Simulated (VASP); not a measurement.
These are PBE GGA, VASP's PBE PAW potentials (set 64) (plane waves; VASP) values and carry that method's errors.

VASP ran on this input.

**KPOINTS**
```
Automatic mesh
0
Gamma
7 7 7
0 0 0
```

### INCAR
```
ISMEAR = 1   # Methfessel-Paxton
EDIFFG = -0.02   # ionic stop
EDIFF = 1E-6   # SCF stop (eV)
ALGO = Normal
NSW = 40   # most ionic steps
LWAVE = .False.
GGA = PE   # PBE
SYSTEM = Ag2O
ENCUT = 620   # plane-wave cut-off (eV)
LMAXMIX = 4   # l cut-off of mixed one-centre charges
IBRION = 2   # conjugate gradients
NELM = 100   # most electronic steps
PREC = Accurate
ISIF = 3   # ions, shape and volume
LREAL = .False.
SIGMA = 0.1
LASPH = .True.
LCHARG = .False.
```

### POSCAR
```
Ag2O
1
    4.8110627671     0.0000000000     0.0000000000
    0.0000000000     4.8110627671     0.0000000000
    0.0000000000     0.0000000000     4.8110627671
Ag O
4 2
Direct
  0.7500000000   0.2500000000   0.7500000000
  0.2500000000   0.7500000000   0.7500000000
  0.7500000000   0.7500000000   0.2500000000
  0.2500000000   0.2500000000   0.2500000000
  0.0000000000   0.0000000000   0.0000000000
  0.5000000000   0.5000000000   0.5000000000
```

POTCAR, in this order: Ag O (PBE.64 set). Program: vasp_std.

What VASP printed:

File OSZICAR:
```
       N       E                     dE             d eps       ncg     rms          rms(c)
DAV:   1     0.421057158319E+03    0.42106E+03   -0.31573E+04  1320   0.186E+03
DAV:   2     0.105023964966E+01   -0.42001E+03   -0.40774E+03  1445   0.386E+02
DAV:   3    -0.251593995280E+02   -0.26210E+02   -0.25897E+02  1540   0.915E+01
DAV:   4    -0.255465015524E+02   -0.38710E+00   -0.38637E+00  1401   0.119E+01
DAV:   5    -0.255504277636E+02   -0.39262E-02   -0.39232E-02  1575   0.117E+00    0.196E+01
DAV:   6    -0.218311592381E+02    0.37193E+01   -0.25686E+01  1636   0.363E+01    0.117E+01
DAV:   7    -0.214855947726E+02    0.34556E+00   -0.25106E+00  1471   0.129E+01    0.830E+00
DAV:   8    -0.215816182036E+02   -0.96023E-01   -0.15191E+00  1418   0.673E+00    0.387E+00
DAV:   9    -0.214647021227E+02    0.11692E+00   -0.37240E-01  1573   0.379E+00    0.763E-01
DAV:  10    -0.214640137279E+02    0.68839E-03   -0.29216E-02  1361   0.102E+00    0.240E-01
DAV:  11    -0.214639171497E+02    0.96578E-04   -0.87482E-04  1584   0.172E-01    0.138E-01
DAV:  12    -0.214639277518E+02   -0.10602E-04   -0.16409E-04  1344   0.967E-02    0.299E-02
DAV:  13    -0.214639137474E+02    0.14004E-04   -0.72001E-05  1905   0.656E-02    0.113E-02
DAV:  14    -0.214639143687E+02   -0.62127E-06   -0.80213E-06  1359   0.177E-02
   1 F= -.21463914E+02 E0= -.21464068E+02  d E =-.214639E+02
```

OUTCAR:
```
------------------------ aborting loop because EDIFF is reached ----------------------------------------
  FORCE on cell =-STRESS in cart. coord.  units (eV):
  Direction    XX          YY          ZZ          XY          YZ          ZX
  --------------------------------------------------------------------------------------
  Total       -0.0912877     -0.0912877     -0.0912877      0.0000000      0.0000000      0.0000000
  in kB       -1.3134077     -1.3134077     -1.3134077      0.0000000      0.0000000      0.0000000
  external PRESSURE =      -1.3134077 kB  Pullay stress =       0.0000000 kB
  volume of cell :      111.36
      direct lattice vectors                 reciprocal lattice vectors
     4.811062767  0.000000000  0.000000000     0.207854283  0.000000000  0.000000000
     0.000000000  4.811062767  0.000000000     0.000000000  0.207854283  0.000000000
     0.000000000  0.000000000  4.811062767     0.000000000  0.000000000  0.207854283
  FREE ENERGIE OF THE ION-ELECTRON SYSTEM (eV)
  ---------------------------------------------------
  free  energy   TOTEN  =       -21.4639143687 eV

  energy  without entropy=      -21.4643740649  energy(sigma->0) =      -21.46406760

 reached required accuracy - stopping structural energy minimisation
```
(Selected blocks of OUTCAR.)

OUTCAR:
```
 val. band max:        3.9940258785   @ k =   0.0000   0.0000   0.0000

 cond. band min:       4.1986632179   @ k =   0.1429   0.0000   0.0000


 Fermi energy:         4.0116736727

 k-point     1 :       0.0000    0.0000    0.0000
  band No.  band energies     occupation
      1     -14.4100      2.00000
      2     -13.8272      2.00000
      3      -2.3535      2.00000
      4      -2.3535      2.00000
      5      -2.3535      2.00000
      6      -0.2668      2.00000
      7       0.0068      2.00000
      8       0.0068      2.00000
      9       0.2016      2.00000
     10       0.2016      2.00000
     11       0.2016      2.00000
     12       0.6384      2.00000
     13       0.6384      2.00000
     14       0.6384      2.00000
     15       1.0095      2.00000
     16       1.0095      2.00000
     17       1.1613      2.00000
     18       1.1613      2.00000
     19       1.1613      2.00000
     20       1.3456      2.00000
     21       1.3456      2.00000
     22       1.3456      2.00000
     23       1.4851      2.00000
     24       1.4851      2.00000
     25       1.4851      2.00000
     26       3.9474      1.87640
     27       3.9940      1.29360
     28       3.9940      1.29360
     29       3.9940      1.29360
     30       6.2305      0.00000
     31       6.2305      0.00000
     32      11.0193      0.00000
     33      11.0193      0.00000

 k-point     2 :       0.1429    0.0000    0.0000
  band No.  band energies     occupation
      1     -14.3823      2.00000
      2     -13.8574      2.00000
      3      -2.2896      2.00000
      4      -2.2896      2.00000
      5      -2.2647      2.00000
      6      -0.1854      2.00000
      7      -0.1118      2.00000
      8      -0.0616      2.00000
      9      -0.0616      2.00000
     10       0.0552      2.00000
     11       0.2258      2.00000
     12       0.5102      2.00000
     13       0.6267      2.00000
     14       0.6267      2.00000
     15       1.0260      2.00000
...
```

The compound is Ag2O in the cuprite structure. It was relaxed first, which changed the volume by +5 %.
